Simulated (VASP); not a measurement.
Input:

```xyz
2
Lattice="0.0000 2.2320 2.2320 2.2320 0.0000 2.2320 2.2320 2.2320 0.0000" Properties=species:S:1:pos:R:3 pbc="T T T"
Ga     0.0000     0.0000     0.0000
N      1.1160     1.1160     1.1160
```

The numbers are results of LDA (Ceperley-Alder, Perdew-Zunger), VASP's LDA PAW potentials (set 64) (plane waves; VASP), not measurements. Settings: 600 eV cut-off, 12×12×12 Γ-centred mesh, Gaussian smearing of 0.050 eV, potentials Ga_d N.

Each row applies one change to this cell, which was relaxed at other settings and keeps the small stress of the first row; at a fixed cut-off the stress holds a Pulay part, so it need not integrate to ΔE exactly. Stress is in GPa, positive when the cell is compressed; gaps are those on the k-mesh, and 0.00 means metallic.

| change | ΔE (meV/atom) | σxx | σyy | σzz | largest shear component, with its sign (GPa) | gap (eV) |
|---|---|---|---|---|---|---|
| none | 0.0 | -0.18 | -0.18 | -0.18 | 0.00 | 1.93 |
| shear strain γ_xy = +0.5 % with the ions relaxed | 0.1 | -0.17 | -0.17 | -0.18 | -0.80 | 1.92 |
| shear strain γ_xy = -0.5 % with the ions relaxed | 0.1 | -0.17 | -0.17 | -0.18 | 0.80 | 1.92 |
| shear strain γ_xy = +1.0 % with the ions relaxed | 0.6 | -0.17 | -0.17 | -0.18 | -1.61 | 1.90 |
| shear strain γ_xy = -1.0 % with the ions relaxed | 0.6 | -0.17 | -0.17 | -0.18 | 1.61 | 1.90 |
| shear strain γ_xy = +1.5 % with the ions relaxed | 1.2 | -0.16 | -0.16 | -0.18 | -2.41 | 1.88 |
| shear strain γ_xy = -1.5 % with the ions relaxed | 1.2 | -0.16 | -0.16 | -0.18 | 2.41 | 1.88 |
| shear strain γ_xy = +2.0 % with the ions relaxed | 2.2 | -0.14 | -0.14 | -0.18 | -3.21 | 1.86 |
| shear strain γ_xy = -2.0 % with the ions relaxed | 2.2 | -0.14 | -0.14 | -0.18 | 3.21 | 1.86 |
| shear strain γ_xy = +2.5 % with the ions relaxed | 3.5 | -0.12 | -0.12 | -0.18 | -4.01 | 1.83 |
| shear strain γ_xy = -2.5 % with the ions relaxed | 3.5 | -0.12 | -0.12 | -0.18 | 4.01 | 1.83 |
| shear strain γ_xy = +3.0 % with the ions relaxed | 5.0 | -0.10 | -0.10 | -0.19 | -4.82 | 1.81 |
| shear strain γ_xy = -3.0 % with the ions relaxed | 5.0 | -0.10 | -0.10 | -0.19 | 4.82 | 1.81 |

Failed runs are left out, and for metals the shear rows, which the mesh's noise covers.

The compound is GaN in the zinc blende structure, a metastable form; wurtzite is the usual one.
